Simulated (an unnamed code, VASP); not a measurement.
# MnTeSe (2H MnSeTe monolayer) in two plane-wave programs

Aim: how closely do two programs agree when they are given the same cell, functional and k mesh? Of the first pair: The structure shown is the end of the unnamed-code relaxation below.

Main program and level: unnamed code; plane waves, with VASP 6.6.1 beside it; PBE.

## (1) Set-up

The cell holds 3 atoms: 1 Mn, 1 Se and 1 Te. Its edges and angles: a = 3.500 Å, b = 3.500 Å, c = 16.470 Å, α = 90.0°, β = 90.0°, γ = 120.0°. As first built, before any earlier steps moved the atoms or strained the cell (in the runner's words): own sheet built from covalent radii; start for a relaxation. Vacuum lies along c.

## (2) the unnamed code: relaxation, PBE

The unnamed code runs on its PAW soft_1 files.

This run makes the geometry at which the two programs are then compared.

Contents of input.yaml:

```yaml
crystal:
  lattice:
    - [3.5635609301, 0.0, 0.0]
    - [-1.781780465, 3.0861342934, 0.0]
    - [0.0, 0.0, 16.47]
  atoms:
    - { symbol: Mn, position: [0.0, 0.0, 0.5069961883], spin: 4.0 }
    - { symbol: Se, position: [0.3333333333, 0.6666666667, 0.5920340468] }
    - { symbol: Te, position: [0.3333333333, 0.6666666667, 0.4009697649] }
magnetization:
  spin_polarized: true
kpoints:
  mp_grid: { grid: [8, 8, 1] }
scf:
  occupations: { method: fermi_dirac, width: 0.05 }
  max_iter: 100
  lower_state_search: "off"
hamiltonian:
  xc: pbe
  pseudopotentials: { kind: paw, paw: { folder: soft_1 } }
relax:
  adjacent_minimum: "off"
  f_tol: 0.01
  max_steps: 60
  cell: { fix: [c, alpha, beta] }
```

The run is started by

```bash
$ dft run input.yaml --threads 4 --pin off --max-ram 10240MiB --backend cpu --events-out ev --progress --plain --runs-dir out
```

Numbers of over 12 decimals in the logs are rounded to 6 here.

The log of the run:

```text
Engine: dft, x86_64-unknown-linux-gnu
Pseudopotentials: kind: paw
Pseudopotential: Mn, paw, valence charge 15, recommended cutoff 420 eV (normal), soft_1/Mn.paw
Pseudopotential: Se, paw, valence charge 16, recommended cutoff 420 eV (normal), soft_1/Se.paw
Pseudopotential: Te, paw, valence charge 16, recommended cutoff 420 eV (normal), soft_1/Te.paw
Functional definition: PBE
  parameter kappa = 0.804
  parameter beta = 0.066725
  exchange = pbe_x(kappa = kappa, mu = beta*pi^2/3)
  correlation = pbe_c(beta = beta)
Crystal: 3 atoms, lattice volume = 181.131 Å³
Basis set: ecut = 420 eV, 3469 PW (Γ), exchange–correlation on 48×48×240 points (8 copies of the dense FFT grid, shifted against one another)
Bands: 31, of which v1, the nominal top of the filled ones, is band 24 counted from 1 (23 counted from 0)
Symmetry: 6 space group operations
Space group: P3m1 (ITA 156), of the structure as read, at distance tolerance 5.7e-5 Å
Magnetic group: BNS 156.49 (UNI 1279), of the structure as read, at distance tolerance 5.7e-5 Å
k-points: 10 of 64 (time reversal used)
Non-local potential: Mn, projectors of the file, l = 0: 3, l = 1: 2, l = 2: 3, l = 3: 1
Non-local potential: Se, projectors of the file, l = 0: 2, l = 1: 2, l = 2: 3, l = 3: 1
Non-local potential: Te, projectors of the file, l = 0: 2, l = 1: 2, l = 2: 2, l = 3: 1
PAW form: soft (Blöchl's): semilocal exchange-correlation on the pseudo side does not see the compensation charge
PAW one-centre angular grid: Mn, 590 points (default); XC on 64 Gauss nodes
PAW one-centre angular grid: Se, 590 points (default); XC on 64 Gauss nodes
PAW one-centre angular grid: Te, 590 points (default); XC on 64 Gauss nodes
Initial density: superposition of atomic densities (neutral atoms: chi_scale 0, normalization atom)
Starting moments: Σ|m| = 4 μB on 1 of 3 sites
Initial wavefunctions: pseudopotential atomic-orbital guess
Functional: x = pbe(κ = 0.804, μ = 0.219515), c = pbe(β = 0.066725)
SCF iter   1: F=—  HF=-16349.111402 eV  |F-HF|=—  |Δ(HF+E_count)|=         —  Δρ=4.74e-2 (↑1.17e-2 ↓4.74e-2)  dr2=9.68e0  dr2_m=8.59e-1  M=2.380 μB ∫|m|=3.454 μB  β_m=0.30  ethr=3.10e-3  ⟨swp⟩=12.1  Hψ=3351  notcnv=0
preconditioner: auto → LDOS  [metal: Δε(μ)=0.081 eV  Ē_g=8.830 eV  σ=0.050 eV  W_gap=0.37  n_scr=40 (ndim 8)  ℏωp=12.0 eV  f_vac=0.591  D(μ)=3.35/eV (n_scr^D=8)]
spin=Collinear: LDOS preconditioning applied to the charge; magnetization (m = ρ↑ − ρ↓) channel mixes plain (no charge-response kernel on spin).
SCF iter   2: F=—  HF=-16348.687164 eV  |F-HF|=—  |Δ(HF+E_count)|=   4.24e-1  Δρ=3.05e-2 (↑8.21e-3 ↓3.05e-2)  dr2=3.01e0  dr2_m=4.16e-1  M=2.610 μB ∫|m|=3.699 μB  β_m=0.30  ethr=3.10e-3  ⟨swp⟩=2.4  Hψ=893  notcnv=0  defer=37
Mixer restart at iter 2: flushing history
spin-set hold released at iteration 2 (the charge has settled, or the pull on large starting moments outlasts its swing): the magnetisation degrees of freedom join the quasi-Newton model from the next iteration; the mixer history was flushed
SCF iter   3: F=—  HF=-16348.672594 eV  |F-HF|=—  |Δ(HF+E_count)|=   1.46e-2  Δρ=2.39e-2 (↑6.68e-3 ↓2.39e-2)  dr2=1.89e0  dr2_m=2.42e-1  M=2.596 μB ∫|m|=3.669 μB  β_m=0.65  ethr=3.10e-3  ⟨swp⟩=1.3  Hψ=589  notcnv=0  defer=37
SCF iter   4: F=—  HF=-16348.626443 eV  |F-HF|=—  |Δ(HF+E_count)|=   4.62e-2  Δρ=4.07e-3 (↑2.39e-3 ↓4.07e-3)  dr2=1.05e-1  dr2_m=3.88e-3  M=2.576 μB ∫|m|=3.500 μB  β_m=0.75  ethr=3.10e-3  ⟨swp⟩=2.6  Hψ=881  notcnv=0  defer=36
SCF iter   5: F=—  HF=-16348.630931 eV  |F-HF|=—  |Δ(HF+E_count)|=   4.49e-3  Δρ=1.35e-3 (↑1.14e-3 ↓1.35e-3)  dr2=1.36e-2  dr2_m=1.87e-3  M=2.643 μB ∫|m|=3.468 μB  β_m=0.73  ethr=2.23e-4  ⟨swp⟩=3.1  Hψ=913  notcnv=0  defer=30
SCF iter   6: F=—  HF=-16348.630735 eV  |F-HF|=—  |Δ(HF+E_count)|=   1.96e-4  Δρ=7.13e-4 (↑3.62e-4 ↓7.13e-4)  dr2=1.09e-3  dr2_m=3.49e-4  M=2.666 μB ∫|m|=3.478 μB  β_m=0.72  ethr=2.89e-5  ⟨swp⟩=2.3  Hψ=930  notcnv=0  defer=29
SCF iter   7: F=—  HF=-16348.630884 eV  |F-HF|=—  |Δ(HF+E_count)|=   1.49e-4  Δρ=4.95e-4 (↑4.95e-4 ↓2.78e-4)  dr2=1.89e-4  dr2_m=2.08e-4  M=2.684 μB ∫|m|=3.490 μB  β_m=0.86  ethr=2.33e-6  ⟨swp⟩=2.1  Hψ=951  notcnv=0  defer=27
SCF iter   8: F=—  HF=-16348.631007 eV  |F-HF|=—  |Δ(HF+E_count)|=   1.23e-4  Δρ=3.09e-4 (↑2.21e-4 ↓3.09e-4)  dr2=7.79e-5  dr2_m=1.10e-4  M=2.700 μB ∫|m|=3.498 μB  β_m=0.93  ethr=4.02e-7  ⟨swp⟩=2.0  Hψ=814  notcnv=0  defer=27
SCF iter   9: F=—  HF=-16348.631122 eV  |F-HF|=—  |Δ(HF+E_count)|=   1.14e-4  Δρ=1.90e-4 (↑1.90e-4 ↓5.19e-5)  dr2=8.56e-5  dr2_m=1.33e-5  M=2.715 μB ∫|m|=3.510 μB  β_m=0.83  ethr=1.66e-7  ⟨swp⟩=2.4  Hψ=999  notcnv=0  defer=26
SCF iter  10: F=—  HF=-16348.631118 eV  |F-HF|=—  |Δ(HF+E_count)|=   3.80e-6  Δρ=4.53e-5 (↑4.53e-5 ↓2.70e-5)  dr2=3.02e-6  dr2_m=1.83e-6  M=2.722 μB ∫|m|=3.515 μB  β_m=0.81  ethr=1.66e-7  ⟨swp⟩=2.3  Hψ=870  notcnv=0  defer=26
[...]
SCF iter   2: F=—  HF=-16348.639794 eV  |F-HF|=—  |Δ(HF+E_count)|=   2.19e-5  Δρ=3.26e-4 (↑1.22e-4 ↓3.26e-4)  dr2=1.93e-4  dr2_m=7.41e-5  M=2.221 μB ∫|m|=3.002 μB  β_m=0.65  ethr=1.31e-6  ⟨swp⟩=1.4  Hψ=631  notcnv=0
SCF iter   3: F=—  HF=-16348.639806 eV  |F-HF|=—  |Δ(HF+E_count)|=   1.12e-5  Δρ=1.59e-4 (↑4.32e-5 ↓1.59e-4)  dr2=7.13e-5  dr2_m=1.48e-5  M=2.223 μB ∫|m|=3.007 μB  β_m=0.71  ethr=4.11e-7  ⟨swp⟩=1.3  Hψ=634  notcnv=0
SCF iter   4: F=—  HF=-16348.639825 eV  |F-HF|=—  |Δ(HF+E_count)|=   1.96e-5  Δρ=4.32e-5 (↑4.32e-5 ↓2.83e-5)  dr2=4.05e-6  dr2_m=1.84e-6  M=2.223 μB ∫|m|=3.011 μB  β_m=0.81  ethr=1.52e-7  ⟨swp⟩=1.9  Hψ=696  notcnv=0
SCF iter   5: F=—  HF=-16348.639827 eV  |F-HF|=—  |Δ(HF+E_count)|=   1.27e-6  Δρ=2.81e-5 (↑2.81e-5 ↓4.36e-6)  dr2=1.61e-6  dr2_m=2.65e-7  M=2.224 μB ∫|m|=3.013 μB  β_m=0.78  ethr=8.62e-9  ⟨swp⟩=2.0  Hψ=851  notcnv=0
SCF iter   6: F=—  HF=-16348.639826 eV  |F-HF|=—  |Δ(HF+E_count)|=   1.23e-7  Δρ=3.73e-6 (↑3.73e-6 ↓3.55e-6)  dr2=1.18e-7  dr2_m=1.82e-9  M=2.224 μB ∫|m|=3.014 μB  β_m=0.76  ethr=3.42e-9  ⟨swp⟩=2.2  Hψ=853  notcnv=0
SCF iter   7: F=-16348.639827 eV  HF=-16348.639827 eV  |F-HF|=1.17e-9  |Δ(HF+E_count)|=   2.51e-7  Δρ=3.63e-6 (↑3.63e-6 ↓2.00e-6)  dr2=5.11e-8  dr2_m=1.51e-9  M=2.224 μB ∫|m|=3.014 μB  ethr=1.74e-10  ⟨swp⟩=5.0  Hψ=2241  notcnv=0
SCF 10 converged in 7 iterations: F = -16348.639827 eV  dr2 = 5.11e-8
relax step  10: F+E_penalty+E_count = -16348.63982668 eV  Δ(F+E_penalty+E_count) = -9.296e-5 eV  max|allowed force component| = 2.028e-2 eV/Å  Δτ_max = 0.0034 Å  P = -0.001 GPa  Ω = 174.510 Å³  energy of the carried Pulay correction = +1.245e-3 eV  fix = [c, alpha, beta]  reactions: c -0.023 GPa  (7 SCF iters, dr2 threshold 8.17e-8 eV, accepted)
[...]
relax step  11: F+E_penalty+E_count = -16348.63980969 eV  Δ(F+E_penalty+E_count) = +1.699e-5 eV  max|allowed force component| = 3.358e-3 eV/Å  Δτ_max = 0.0027 Å  P = -0.005 GPa  Ω = 174.758 Å³  energy of the carried Pulay correction = +1.197e-3 eV  fix = [c, alpha, beta]  reactions: c +0.007 GPa  (4 SCF iters, dr2 threshold 2.57e-8 eV, accepted)
[...]
relax step  12: F+E_penalty+E_count = -16348.63866240 eV  Δ(F+E_penalty+E_count) = +1.147e-3 eV  max|allowed force component| = 3.924e-3 eV/Å  Δτ_max = 0.0000 Å  P = -0.005 GPa  Ω = 174.758 Å³  fix = [c, alpha, beta]  reactions: c +0.009 GPa  stress off target by 1.17e-2 GPa on what of the cell is left free  SCF on the basis re-selected at this cell (its energy is not comparable with the rows above)  (9 SCF iters)
basis re-selected at this cell: Δ(F+E_penalty+E_count) = +1.147e-3 eV, ΔP = -0.000 GPa vs the last step (what re-selecting the basis moved, of the pressure what is left beyond the Pulay correction that the steps carried, after the strain that the cell walked since its last selection, with what the two solves' SCF thresholds leave and, on support functions, any second-order correction that the steps lacked; it is no m [...]
SCF converged after 9 iterations
Magnetization: 2.2236 μB (24.6118 up, 22.3882 down)
Absolute magnetization: 3.0110 μB (∫|ρ↑−ρ↓|, with the PAW one-centre terms)
Spin contamination: 0.1956 ħ² per cell (⟨S²⟩ above its minimum at these occupations)
Per-site moments (μB) at R_I (Å): [(2.439408, 1.013066), (-0.128797, 1.013066), (-0.116005, 1.104044)]
Free energy (F): -16348.638662 eV
Harris-Foulkes:  -16348.638662 eV  (|F-HF|=1.27e-11)
Internal energy: -16348.616147 eV  (E = F + TS)
E sigma→0 (E₀):  -16348.627404 eV
Entropy (-TS):   -0.022516 eV (-7.505 meV/atom)
Fermi energy:    1.384544 eV
--- Per-component energies (eV) ---
  E_band       = -1327.331504
  E_kinetic    = 601.080557
  E_local      = -32259.654805  (includes V_loc(G=0)·N_el)
  E_nonlocal   = 172.098171
  E_hartree    = 15713.366093
  E_xc         = -316.221730
  E_vxc        = -331.167028  (∫ρ·V_xc dr)
  E_paw        = -8130.069691  (= ΣΔE_a)
  E_vpaw       = -936.420566  (= ΣTr[D̂ρ^β])
  E_aug_tail   = -0.000184  (compensation charges beyond the density's cutoff)
  E_ewald      = 7870.785443
  E_smearing   = -0.022516  (= −TS)
  E_closure    = -0.000000  (closes the sum)
  Σ components = -16348.638662   (vs F -16348.638662, Δ=0.00e0)
--- Forces (eV/Å), atoms counted from 1 ---
  atom   1  Mn     0.00000000    -0.00000000    -0.00105036
  atom   2  Se     0.00000000     0.00000000     0.00392436
  atom   3  Te     0.00000000     0.00000000    -0.00287292
  max |Σ_I F_I| component: 1.08e-6 eV/Å
--- Stress (GPa, compression-positive) ---
       -0.011736       0.000000      -0.000000
        0.000000      -0.011736       0.000000
       -0.000000       0.000000       0.008556
  P = ⅓ Tr σ = -0.0050 GPa (-0.050 kbar)
--- Relaxed structure (11 steps of the walk, 11 accepted, 1 SCFs on fresh bases) ---
  F+E_penalty+E_count = -16348.63866240 eV   max|allowed force component| = 3.924e-3 eV/Å   (the final SCF, on the basis selected at the relaxed cell)
  cell:  # Å, volume = 174.7583 Å³
    - [3.500312, -2.8355061933364768e-11, 0]
    - [-1.750156, 3.031359, 0]
    - [0, 0, 16.47]
  atoms:
    - { symbol: Mn, position: [0, -2.8783559898885975e-17, 0.507272] }
    - { symbol: Se, position: [0.333333, 0.666667, 0.592003] }
    - { symbol: Te, position: [0.333333, 0.666667, 0.400725] }
```

It took 16 s on 4 threads of Intel Xeon 6975P-C (Granite Rapids), shared host; peak memory 0.57 GiB.

In the SCF lines HF is the Harris–Foulkes energy and dr2 the Hartree energy of the density residual, in eV; the loop may stop once dr2 is under the threshold and the program's other checks hold. Hψ counts applications of the Hamiltonian.

(Part 1 of 2 ends here.)

[Lines on the potential files, build, host, timing and source positions are cut from VASP's logs without a mark.]

[Logs are printed without paths, hosts, clocks, repeated set-up lines and the standing remarks that a program may print on its own settings, such as how far it seeks lower states.]

[Hosts, paths, dates, database ids (printed as entryN), source tags and the programs' standing remarks are cut or masked in the printed files.]

[VASP runs that did not converge can be left out without a line of their own.]
